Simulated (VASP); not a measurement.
Output of a VASP run:

File OUTCAR:
```
 ion  position               nearest neighbor table
   1  0.000  0.000  0.000-   8 2.12   9 2.12   6 2.12  11 2.12   7 2.28  12 2.28   5 2.28  10 2.28
                             4 3.01   4 3.01   2 3.63   2 3.63   2 3.63   2 3.63
   2  0.750  0.250  0.500-   5 2.12  10 2.12   7 2.12  12 2.12   6 2.28  11 2.28   9 2.28   8 2.28
                             3 3.01   3 3.01   1 3.63   1 3.63   1 3.63   1 3.63
   3  0.250  0.750  0.500-   6 1.64  11 1.64   9 1.64   8 1.64   2 3.01   2 3.01
   4  0.500  0.500  0.000-   7 1.64  12 1.64  10 1.64   5 1.64   1 3.01   1 3.01
   5  0.134  0.319  0.815-   4 1.64   2 2.12   1 2.28
   6  0.069  0.754  0.685-   3 1.64   1 2.12   2 2.28
   7  0.504  0.319  0.185-   4 1.64   2 2.12   1 2.28
   8  0.069  0.384  0.315-   3 1.64   1 2.12   2 2.28
   9  0.616  0.931  0.685-   3 1.64   1 2.12   2 2.28
  10  0.681  0.866  0.185-   4 1.64   2 2.12   1 2.28
  11  0.246  0.931  0.315-   3 1.64   1 2.12   2 2.28
  12  0.681  0.496  0.815-   4 1.64   2 2.12   1 2.28
  LATTYP: Found a body centered tetragonal cell.
 ALAT       =     6.6051720000
 C/A-ratio  =     0.9101367837
 Subroutine PRICEL returns:
 Original cell was already a primitive cell.
 Subroutine GETGRP returns: Found 16 space group operations
The static configuration has the point symmetry D_2d.
 The point group associated with its full space group is D_4h.
The dynamic configuration has the point symmetry D_2d.
 Subroutine INISYM returns: Found 16 space group operations
 Subroutine IBZKPT returns following result:
 Found      4 irreducible k-points:

 Following reciprocal coordinates:
            Coordinates               Weight
  0.000000  0.000000  0.000000      1.000000
  0.500000  0.000000 -0.000000      4.000000
  0.500000  0.500000 -0.000000      2.000000
  0.500000  0.500000  0.500000      1.000000
   k-points           NKPTS =      4   k-points in BZ     NKDIM =      4   number of bands    NBANDS=     45
   number of dos      NEDOS =    301   number of ions     NIONS =     12
   total plane-waves  NPLWV =  21952
   dimension x,y,z NGX =    28 NGY =   28 NGZ =   28
   dimension x,y,z NGXF=    56 NGYF=   56 NGZF=   56
   ions per type =               2   2   8
   PREC   = accura    normal or accurate (medium, high low for compatibility)
   ISTART =      0    job   : 0-new  1-cont  2-samecut
   ICHARG =      2    charge: 1-file 2-atom 10-const
   ISPIN  =      1    spin polarized calculation?
   LNONCOLLINEAR =      F non collinear calculations
   LSORBIT =      F    spin-orbit coupling
   INIWAV =      1    electr: 0-lowe 1-rand  2-diag
   ENCUT  =  200.0 eV  14.70 Ry    3.83 a.u.   6.40  6.40  6.40*2*pi/ulx,y,z
   NELM   =    100;   NELMIN=  2; NELMDL= -5     # of ELM steps
   EDIFF  = 0.1E-05   stopping-criterion for ELM
   LREAL  =      F    real-space projection
   NLSPLINE    = F    spline interpolate recip. space projectors
   LMAXMIX     =    6 max onsite mixed and CHGCAR
   VOSKOWN=      0    Vosko Wilk Nusair interpolation
   EDIFFG = 0.1E-04   stopping-criterion for IOM
   NSW    =      0    number of steps for IOM
   NBLOCK =      1;   KBLOCK =      1    inner block; outer block
   IBRION =     -1    ionic relax: 0-MD 1-quasi-New 2-CG
   NFREE  =      0    steps in history (QN), initial steepest desc. (CG)
   ISIF   =      2    stress and relaxation
   ISYM   =      2    0-nonsym 1-usesym 2-fastsym
   TEIN   =    0.0    initial temperature
   TEBEG  =    0.0;   TEEND  =   0.0 temperature during run
   SMASS  =  -3.00    Nose mass-parameter (am)
   PSTRESS=    0.0 pullay stress
   NELECT =      76.0000    total number of electrons
   EFERMI =   0.00;   METHOD = LEGACY
   ISMEAR =     0;   SIGMA  =   0.01  broadening in eV -4-tet -1-fermi 0-gaus
   IALGO  =     38    algorithm
   LDIAG  =      T    sub-space diagonalisation (order eigenvalues)
   IMIX   =      4    mixing-type and parameters
     AMIX     =   0.40;   BMIX     =  1.00
     AMIX_MAG =   1.60;   BMIX_MAG =  1.00
     AMIN     =   0.10
   GGA     = PE    functional components
   VOSKOWN =     0    Vosko Wilk Nusair interpolation
   LHFCALC =     F    Hartree Fock is set to
   LHFONE  =     F    Hartree Fock one center treatment
   AEXX    =    0.0000 exact exchange contribution
   IVDW    =     0    specifies the selected vdW correction
...
```

### OSZICAR
```
       N       E                     dE             d eps       ncg     rms          rms(c)
DAV:   1     0.285448286762E+03    0.28545E+03   -0.24790E+04   376   0.788E+02
DAV:   2    -0.101551352597E+03   -0.38700E+03   -0.37985E+03   441   0.270E+02
DAV:   3    -0.118472794352E+03   -0.16921E+02   -0.16871E+02   440   0.603E+01
DAV:   4    -0.118680299745E+03   -0.20751E+00   -0.20722E+00   456   0.662E+00
DAV:   5    -0.118683775745E+03   -0.34760E-02   -0.34741E-02   448   0.739E-01    0.832E+01
DAV:   6    -0.113073691087E+03    0.56101E+01   -0.71714E+00   419   0.128E+01    0.571E+01
DAV:   7    -0.112169409922E+03    0.90428E+00   -0.57625E+00   448   0.116E+01    0.115E+01
DAV:   8    -0.111980556726E+03    0.18885E+00   -0.20104E+00   411   0.605E+00    0.171E+00
DAV:   9    -0.111956713637E+03    0.23843E-01   -0.20134E-01   430   0.191E+00    0.760E-01
DAV:  10    -0.111955269882E+03    0.14438E-02   -0.87695E-03   448   0.480E-01    0.409E-01
DAV:  11    -0.111955577825E+03   -0.30794E-03   -0.28248E-03   456   0.233E-01    0.514E-01
DAV:  12    -0.111955399394E+03    0.17843E-03   -0.69692E-04   411   0.120E-01    0.422E-02
DAV:  13    -0.111955405067E+03   -0.56732E-05   -0.43136E-05   464   0.312E-02    0.122E-02
DAV:  14    -0.111955405278E+03   -0.21104E-06   -0.23365E-06   323   0.701E-03
   1 F= -.11195541E+03 E0= -.11195541E+03  d E =-.519690E-52
```

### OUTCAR
```
------------------------ aborting loop because EDIFF is reached ----------------------------------------
  FORCE on cell =-STRESS in cart. coord.  units (eV):
  Direction    XX          YY          ZZ          XY          YZ          ZX
  --------------------------------------------------------------------------------------
  Total     -155.7928682   -155.7928682   -152.9282030      0.0000000      0.0000000      0.0000000
  in kB    -1903.3957279  -1903.3957279  -1868.3967480      0.0000000      0.0000000      0.0000000
  external PRESSURE =   -1891.7294012 kB  Pullay stress =       0.0000000 kB
  volume of cell :      131.14
      direct lattice vectors                 reciprocal lattice vectors
    -3.302586000  3.302586000  3.005805000     0.000000000  0.151396512  0.166344789
     3.302586000 -3.302586000  3.005805000     0.151396512  0.000000000  0.166344789
     3.302586000  3.302586000 -3.005805000     0.151396512  0.151396512  0.000000000
 POSITION                                       TOTAL-FORCE (eV/Angst)
 -----------------------------------------------------------------------------------
      0.00000      0.00000      0.00000         0.000000     -0.000000     -0.000000
      0.00000      3.30259      1.50290         0.000000     -0.000000     -0.000000
      3.30259      0.00000      1.50290         0.000000     -0.000000     -0.000000
      0.00000      0.00000      3.00581         0.000000     -0.000000     -0.000000
      3.30259      2.07990     -1.08690         0.000000     -0.397919     -1.218502
      4.52527      0.00000      0.41600         0.397919      0.000000     -1.218502
      0.00000      1.22268      1.91891         0.000000      0.397919     -1.218502
      2.07990      0.00000      0.41600        -0.397919     -0.000000     -1.218502
      3.30259      1.22268      2.58980        -0.000000      0.397919      1.218502
      1.22268      0.00000      4.09270         0.397919     -0.000000      1.218502
      3.30259     -1.22268      2.58980        -0.000000     -0.397919      1.218502
      2.07990      3.30259      1.08690        -0.397919     -0.000000      1.218502
 -----------------------------------------------------------------------------------
    total drift:                               -0.000000     -0.000000      0.000000
  FREE ENERGIE OF THE ION-ELECTRON SYSTEM (eV)
  ---------------------------------------------------
  free  energy   TOTEN  =      -111.9554052781 eV

  energy  without entropy=     -111.9554052781  energy(sigma->0) =     -111.95540528
```
(Selected blocks of OUTCAR.)

POSCAR:
```
HfSiO4
1
   -3.3025860000     3.3025860000     3.0058050000
    3.3025860000    -3.3025860000     3.0058050000
    3.3025860000     3.3025860000    -3.0058050000
Hf Si O
2 2 8
Direct
  0.0000000000   0.0000000000   0.0000000000
  0.7500000000   0.2500000000   0.5000000000
  0.2500000000   0.7500000000   0.5000000000
  0.5000000000   0.5000000000   0.0000000000
  0.1340900000   0.3192000000   0.8148900000
  0.0692000000   0.7543100000   0.6851100000
  0.5043100000   0.3192000000   0.1851100000
  0.0692000000   0.3840900000   0.3148900000
  0.6159100000   0.9308000000   0.6851100000
  0.6808000000   0.8659100000   0.1851100000
  0.2456900000   0.9308000000   0.3148900000
  0.6808000000   0.4956900000   0.8148900000
```

### Question
Reconstruct the remaining input files.

### Answer
Several could match; the one computed here: the input of the run itself, PBE GGA, plane waves, VASP's PBE PAW potentials (set 64).

**INCAR**
```
# general
SYSTEM =HfSiO4
PREC   =Accurate
ENCUT  =200
LREAL  =.FALSE.   # projection in real space or not
LASPH  =.TRUE.

# electronic loop
EDIFF  =1E-6   # SCF stop (eV)
NELM   =100   # most electronic steps
ALGO   =Normal   # blocked Davidson
LMAXMIX=6

# smearing
ISMEAR =0
SIGMA  =0.01

# functional
GGA    =PE

# ions
ISIF   =2

# output
LWAVE  =.FALSE.
LCHARG =.FALSE.
```

KPOINTS:
```
Automatic mesh
0
gamma
2 2 2
0 0 0
```

POTCAR, in this order: Hf_pv Si O (PBE.64 set). Program: vasp_std.

At this cut-off the stress carries a Pulay error, which pulls relaxed volumes low.

The structure comes from a computed database's HfSiO4 entry; how it stands against other phases isn't given here. The cell was not relaxed at this level. The k-mesh is coarse (spacing up to 0.71 per Å, 2π included), so the numbers may not be converged in it. The run is one of a series of settings (ENCUT = 200, KPOINTS 2×2×2 Γ-centred mesh against the base run), some of them coarse on purpose.
